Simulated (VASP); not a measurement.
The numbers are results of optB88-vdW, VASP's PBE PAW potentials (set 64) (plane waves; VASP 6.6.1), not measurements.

Input for VASP

INCAR:
```
LWAVE = .FALSE.
ISIF = 3   ! ions, shape and volume
ISMEAR = 0   ! Gaussian
NELM = 100   ! most electronic steps
SIGMA = 0.05   ! width (eV)
IBRION = 2
PARAM2 = 0.22
PREC = Accurate
LASPH = .TRUE.   ! aspherical one-centre terms
AGGAC = 0.0
LUSE_VDW = .TRUE.
GGA = BO
EDIFF = 1E-6
ALGO = Normal
PARAM1 = 0.1833333333
LCHARG = .FALSE.
ENCUT = 480   ! plane-wave cut-off (eV)
EDIFFG = -0.02
LREAL = .FALSE.   ! projection in real space or not
LMAXMIX = 4   ! l cut-off of mixed one-centre charges
SYSTEM = ZrS2
NSW = 60
```

KPOINTS:
```
Automatic mesh
0
Gamma
 6 6 4
0 0 0
```

POSCAR:
```
ZrS2
1
    3.6406073575     0.0000000000     0.0000000000
   -1.8203036787     3.1528584786    -0.0000000000
   -0.0000000000     0.0000000000     5.7991896065
Zr S
1 2
Direct
  0.0000000000   0.0000000000   0.0000000000
  0.3333330000   0.6666670000   0.2492655329
  0.6666670000   0.3333330000   0.7507344671
```

POTCAR, in this order: Zr_sv S (PBE.64 set). Program: vasp_std.

The run wrote:

File OUTCAR:
```
 ion  position               nearest neighbor table
   1  0.000  0.000  0.000-   2 2.55   3 2.55   3 2.55   2 2.55   3 2.55   2 2.55
   2  0.333  0.667  0.249-   1 2.55   1 2.55   1 2.55
   3  0.667  0.333  0.751-   1 2.55   1 2.55   1 2.55
  LATTYP: Found a hexagonal cell.
 ALAT       =     3.6406073575
 C/A-ratio  =     1.5929181691
 Subroutine PRICEL returns:
 Original cell was already a primitive cell.
 Subroutine GETGRP returns: Found 12 space group operations
The static configuration has the point symmetry D_3d.
The dynamic configuration has the point symmetry D_3d.
 Subroutine INISYM returns: Found 12 space group operations
 Subroutine IBZKPT returns following result:
 Found     24 irreducible k-points:

 Following reciprocal coordinates:
            Coordinates               Weight
  0.000000  0.000000  0.000000      1.000000
  0.166667  0.000000  0.000000      6.000000
  0.333333  0.000000  0.000000      6.000000
  0.500000  0.000000  0.000000      3.000000
  0.166667  0.166667  0.000000      6.000000
  0.333333  0.166667  0.000000     12.000000
  0.333333  0.333333  0.000000      2.000000
...
```

File OSZICAR:
```
       N       E                     dE             d eps       ncg     rms          rms(c)
DAV:   1     0.178529924048E+03    0.17853E+03   -0.11881E+04   768   0.132E+03
DAV:   2    -0.871510506590E+01   -0.18725E+03   -0.18477E+03  1056   0.308E+02
DAV:   3    -0.177334117211E+02   -0.90183E+01   -0.90059E+01  1272   0.668E+01
DAV:   4    -0.179944640513E+02   -0.26105E+00   -0.26101E+00  1144   0.917E+00
DAV:   5    -0.179989929074E+02   -0.45289E-02   -0.45288E-02  1208   0.106E+00    0.168E+01
DAV:   6    -0.158473689122E+02    0.21516E+01   -0.93989E+00   912   0.168E+01    0.839E+00
DAV:   7    -0.158009095595E+02    0.46459E-01   -0.63176E-01  1144   0.483E+00    0.413E+00
DAV:   8    -0.158089195439E+02   -0.80100E-02   -0.94656E-02  1040   0.211E+00    0.765E-01
DAV:   9    -0.158093411506E+02   -0.42161E-03   -0.12293E-02  1024   0.772E-01    0.469E-01
DAV:  10    -0.158096174452E+02   -0.27629E-03   -0.15319E-03  1096   0.309E-01    0.174E-01
DAV:  11    -0.158095808758E+02    0.36569E-04   -0.11312E-04  1056   0.840E-02    0.515E-02
DAV:  12    -0.158095982135E+02   -0.17338E-04   -0.38234E-05   992   0.492E-02    0.222E-02
DAV:  13    -0.158095977473E+02    0.46622E-06   -0.12976E-06   808   0.668E-03
   1 F= -.15809598E+02 E0= -.15809598E+02  d E =-.158096E+02
       N       E                     dE             d eps       ncg     rms          rms(c)
DAV:   1    -0.161948632239E+02   -0.38527E+00   -0.14103E+01   840   0.346E+01    0.656E+00
DAV:   2    -0.158787874948E+02    0.31608E+00   -0.10293E+00   816   0.964E+00    0.228E+00
DAV:   3    -0.157869220787E+02    0.91865E-01   -0.34945E-01  1088   0.431E+00    0.780E-01
DAV:   4    -0.157930044486E+02   -0.60824E-02   -0.19678E-02  1096   0.804E-01    0.439E-01
DAV:   5    -0.157972021533E+02   -0.41977E-02   -0.10385E-02  1344   0.491E-01    0.206E-01
DAV:   6    -0.157978041269E+02   -0.60197E-03   -0.15253E-03  1256   0.224E-01    0.784E-02
DAV:   7    -0.157977932347E+02    0.10892E-04   -0.94973E-05   984   0.833E-02    0.271E-02
DAV:   8    -0.157977946321E+02   -0.13973E-05   -0.79964E-06  1200   0.172E-02    0.100E-02
DAV:   9    -0.157977949149E+02   -0.28280E-06   -0.28171E-06   664   0.809E-03
   2 F= -.15797795E+02 E0= -.15797795E+02  d E =0.118028E-01
       N       E                     dE             d eps       ncg     rms          rms(c)
DAV:   1    -0.159648556889E+02   -0.16706E+00   -0.47154E+00   840   0.197E+01    0.404E+00
DAV:   2    -0.158492669112E+02    0.11559E+00   -0.28937E-01   832   0.515E+00    0.129E+00
DAV:   3    -0.158222255666E+02    0.27041E-01   -0.14016E-01  1088   0.260E+00    0.547E-01
DAV:   4    -0.158245916238E+02   -0.23661E-02   -0.65672E-03   984   0.518E-01    0.310E-01
DAV:   5    -0.158260747321E+02   -0.14831E-02   -0.39766E-03  1264   0.313E-01    0.126E-01
DAV:   6    -0.158263666381E+02   -0.29191E-03   -0.67699E-04  1376   0.152E-01    0.358E-02
DAV:   7    -0.158263622591E+02    0.43790E-05   -0.16809E-05   872   0.375E-02    0.112E-02
DAV:   8    -0.158263609395E+02    0.13196E-05   -0.42167E-06  1024   0.104E-02    0.238E-03
DAV:   9    -0.158263610622E+02   -0.12271E-06   -0.16054E-07   496   0.281E-03
   3 F= -.15826361E+02 E0= -.15826361E+02  d E =-.167633E-01
       N       E                     dE             d eps       ncg     rms          rms(c)
DAV:   1    -0.158263904623E+02   -0.29523E-04   -0.10609E-03   840   0.298E-01    0.603E-02
DAV:   2    -0.158263648101E+02    0.25652E-04   -0.69743E-05   872   0.801E-02    0.197E-02
DAV:   3    -0.158263584002E+02    0.64099E-05   -0.29457E-05  1112   0.384E-02    0.785E-03
DAV:   4    -0.158263592485E+02   -0.84833E-06   -0.12355E-06   616   0.761E-03
   4 F= -.15826359E+02 E0= -.15826359E+02  d E =-.167615E-01
       N       E                     dE             d eps       ncg     rms          rms(c)
DAV:   1    -0.158269319352E+02   -0.57353E-03   -0.22407E-02   768   0.127E+00    0.129E-01
DAV:   2    -0.158266950333E+02    0.23690E-03   -0.16234E-03   928   0.249E-01    0.598E-02
DAV:   3    -0.158266397892E+02    0.55244E-04   -0.16289E-04   992   0.106E-01    0.314E-02
DAV:   4    -0.158266265487E+02    0.13240E-04   -0.41605E-05  1224   0.450E-02    0.200E-02
DAV:   5    -0.158266258823E+02    0.66640E-06   -0.37210E-06   896   0.130E-02
   5 F= -.15826626E+02 E0= -.15826626E+02  d E =-.266634E-03
       N       E                     dE             d eps       ncg     rms          rms(c)
DAV:   1    -0.158271604591E+02   -0.53391E-03   -0.32769E-02   768   0.154E+00    0.154E-01
DAV:   2    -0.158268032493E+02    0.35721E-03   -0.23269E-03   904   0.299E-01    0.714E-02
DAV:   3    -0.158267243585E+02    0.78891E-04   -0.23667E-04   976   0.128E-01    0.377E-02
DAV:   4    -0.158267059618E+02    0.18397E-04   -0.59241E-05  1216   0.533E-02    0.245E-02
DAV:   5    -0.158267052319E+02    0.72995E-06   -0.57053E-06   976   0.160E-02
   6 F= -.15826705E+02 E0= -.15826705E+02  d E =-.345983E-03
```

OUTCAR:
```
------------------------ aborting loop because EDIFF is reached ----------------------------------------
  FORCE on cell =-STRESS in cart. coord.  units (eV):
  Direction    XX          YY          ZZ          XY          YZ          ZX
  --------------------------------------------------------------------------------------
  Total        0.0098609      0.0098609      0.0572365      0.0000000     -0.0000000      0.0000000
  in kB        0.2311923      0.2311923      1.3419273      0.0000000     -0.0000000      0.0000000
  external PRESSURE =       0.6014373 kB  Pullay stress =       0.0000000 kB
  volume of cell :       68.34
      direct lattice vectors                 reciprocal lattice vectors
     3.680179211  0.000000000 -0.000000000     0.271725898  0.156881019  0.000000000
    -1.840089606  3.187128710  0.000000000    -0.000000000  0.313762038 -0.000000000
    -0.000000000  0.000000000  5.826210531     0.000000000 -0.000000000  0.171638151
 POSITION                                       TOTAL-FORCE (eV/Angst)
 -----------------------------------------------------------------------------------
      0.00000      0.00000      0.00000        -0.000000     -0.000000     -0.000000
     -0.00000      2.12475      1.45475         0.000000     -0.000000     -0.003246
      1.84009      1.06238      4.37146        -0.000000      0.000000      0.003246
 -----------------------------------------------------------------------------------
    total drift:                               -0.000000     -0.000000      0.000000
  FREE ENERGIE OF THE ION-ELECTRON SYSTEM (eV)
  ---------------------------------------------------
  free  energy   TOTEN  =       -15.8267052319 eV

  energy  without entropy=      -15.8267052319  energy(sigma->0) =      -15.82670523

 reached required accuracy - stopping structural energy minimisation
```
(Selected blocks of OUTCAR.)

**CONTCAR**
```
ZrS2
   1.00000000000000
     3.6801792112870788    0.0000000000006307   -0.0000000000000000
    -1.8400896055924498    3.1871287099674279    0.0000000000000000
    -0.0000000000000000    0.0000000000000000    5.8262105307992371
  Zr              S
     1     2
Direct
     0.0000000000000000    0.0000000000000000    0.0000000000000000
     0.3333330000000032    0.6666669999999968    0.2496907350920233
     0.6666669999999968    0.3333330000000032    0.7503092649079767
```

Energy and stress use the plane-wave basis of the starting cell.

The compound is ZrS2 in the 1T layered structure. This run relaxes it. Symmetry was kept, so distortions that lower it aren't found. The start is the result of an earlier pass.
